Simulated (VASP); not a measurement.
These are PBEsol GGA, VASP's PBE PAW potentials (set 64) (plane waves; VASP) values and carry that method's errors.

VASP ran on this input.

File KPOINTS:
```
Automatic mesh
0
Gamma
14 14 14
0 0 0
```

**INCAR**
```
# general
SYSTEM  = Cr
PREC    = Accurate
ENCUT   = 520
LREAL   = .False.   # projection in real space or not
LASPH   = .True.   # aspherical one-centre terms

# electronic loop
EDIFF   = 1E-7
NELM    = 100
ALGO    = Normal   # blocked Davidson
LMAXMIX = 4   # l cut-off of mixed one-centre charges

# smearing
ISMEAR  = -5

# functional
GGA     = PS

# ions
ISIF    = 2   # forces and stress, cell fixed

# output
LWAVE   = .False.
LCHARG  = .True.
LORBIT  = 11
NEDOS   = 601   # DOS grid
```

POSCAR:
```
Cr
1
    2.8127166759     0.0000000000     0.0000000000
    0.0000000000     2.8127166759     0.0000000000
    0.0000000000     0.0000000000     2.8127166759
Cr
2
Direct
  0.0000000000   0.0000000000   0.0000000000
  0.5000000000   0.5000000000   0.5000000000
```

POTCAR, in this order: Cr_pv (PBE.64 set). Program: vasp_std.

The resulting files:

**OSZICAR**
```
       N       E                     dE             d eps       ncg     rms          rms(c)
DAV:   1     0.229396483979E+03    0.22940E+03   -0.14379E+04  3840   0.186E+03
DAV:   2    -0.158818211754E+02   -0.24528E+03   -0.24391E+03  4072   0.502E+02
DAV:   3    -0.240357383145E+02   -0.81539E+01   -0.80940E+01  4976   0.104E+02
DAV:   4    -0.241517227809E+02   -0.11598E+00   -0.11598E+00  4536   0.123E+01
DAV:   5    -0.241546306533E+02   -0.29079E-02   -0.29071E-02  5272   0.156E+00    0.205E+01
DAV:   6    -0.205497154653E+02    0.36049E+01   -0.20075E+01  4056   0.547E+01    0.269E+00
DAV:   7    -0.205112413126E+02    0.38474E-01   -0.19304E-01  4136   0.508E+00    0.163E+00
DAV:   8    -0.204847691733E+02    0.26472E-01   -0.23118E-02  4992   0.219E+00    0.175E-01
DAV:   9    -0.204846929553E+02    0.76218E-04   -0.21410E-03  4456   0.494E-01    0.936E-02
DAV:  10    -0.204847200888E+02   -0.27133E-04   -0.14371E-04  5072   0.139E-01    0.466E-02
DAV:  11    -0.204846827497E+02    0.37339E-04   -0.15453E-04  4104   0.152E-01    0.465E-03
DAV:  12    -0.204846830819E+02   -0.33220E-06   -0.13676E-06  4664   0.133E-02    0.374E-03
DAV:  13    -0.204846842893E+02   -0.12074E-05   -0.35313E-07  3984   0.777E-03    0.401E-03
DAV:  14    -0.204846843432E+02   -0.53881E-07   -0.20669E-08  1976   0.196E-03
   1 F= -.20484684E+02 E0= -.20484684E+02  d E =0.000000E+00
```

### OUTCAR
```
------------------------ aborting loop because EDIFF is reached ----------------------------------------
  FORCE on cell =-STRESS in cart. coord.  units (eV):
  Direction    XX          YY          ZZ          XY          YZ          ZX
  --------------------------------------------------------------------------------------
  Total        0.0137052      0.0137052      0.0137052     -0.0000000      0.0000000      0.0000000
  in kB        0.9867723      0.9867723      0.9867723     -0.0000000      0.0000000      0.0000000
  external PRESSURE =       0.9867723 kB  Pullay stress =       0.0000000 kB
  volume of cell :       22.25
      direct lattice vectors                 reciprocal lattice vectors
     2.812716676  0.000000000  0.000000000     0.355528166  0.000000000  0.000000000
     0.000000000  2.812716676  0.000000000     0.000000000  0.355528166  0.000000000
     0.000000000  0.000000000  2.812716676     0.000000000  0.000000000  0.355528166
 POSITION                                       TOTAL-FORCE (eV/Angst)
 -----------------------------------------------------------------------------------
      0.00000      0.00000      0.00000         0.000000      0.000000      0.000000
      1.40636      1.40636      1.40636        -0.000000     -0.000000     -0.000000
 -----------------------------------------------------------------------------------
    total drift:                                0.000000      0.000000     -0.000000
  FREE ENERGIE OF THE ION-ELECTRON SYSTEM (eV)
  ---------------------------------------------------
  free  energy   TOTEN  =       -20.4846843432 eV

  energy  without entropy=      -20.4846843432  energy(sigma->0) =      -20.48468434

 total charge

# of ion       s       p       d       tot
------------------------------------------
    1        0.444   6.436   4.259  11.138
    2        0.444   6.436   4.259  11.138
--------------------------------------------------
tot          0.889  12.871   8.517  22.277
```
(Selected blocks of OUTCAR.)

For a metal the tetrahedron method with Blöchl corrections gives inexact stress and forces.

The crystal is bcc Cr in its two-atom cubic cell, computed without magnetism, though real Cr orders antiferromagnetically at low temperature. It was relaxed first, which changed the volume by -7 % from a starting cell of a = 2.88 Å. The run is not spin-polarised, so no magnetic state was tried.
